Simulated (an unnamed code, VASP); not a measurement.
Two plane-wave programs on RbSi4P3

```
Rb Si P
1.0
     4.15015    0.00000    0.00000
     0.00000    4.15015    0.00000
     0.00000    0.00000   10.29436
Rb Si P
1 4 3
Direct
  0.00000 0.00000 0.50000
  0.00000 0.50000 0.15773
  0.50000 0.00000 0.15773
  0.00000 0.50000 0.84227
  0.50000 0.00000 0.84227
  0.50000 0.50000 0.28642
  0.50000 0.50000 0.71358
  0.00000 0.00000 0.00000
```

Alike in both runs: task single point; functional PBE; k mesh 8 × 8 × 4; occupations fermi-dirac, width 0.0618 eV; no spin polarisation.

|  | VASP | unnamed code |
| --- | --- | --- |
| version | VASP 6.6.1 | unnamed code |
| potentials or method | VASP PAW PBE potentials, release 64 (Rb_sv, Si, P) | PAW plane waves |
| plane-wave cutoff (eV) | 520 | 420 |
| valence electrons in the cell | 40 | 40 |

```csv
,VASP,unnamed code,unnamed code less VASP
pressure (GPa),-1.6,-1.5,+0.03
largest component of the traceless stress (GPa),0.49,0.50,+0.007
rms of the force components (eV/Å),0.263,0.259,-0.0037
```

Atom by atom the forces differ by 0.004 eV/Å (rms over components). With one functional, cell and mesh, what is left measures potentials, basis and numerics.
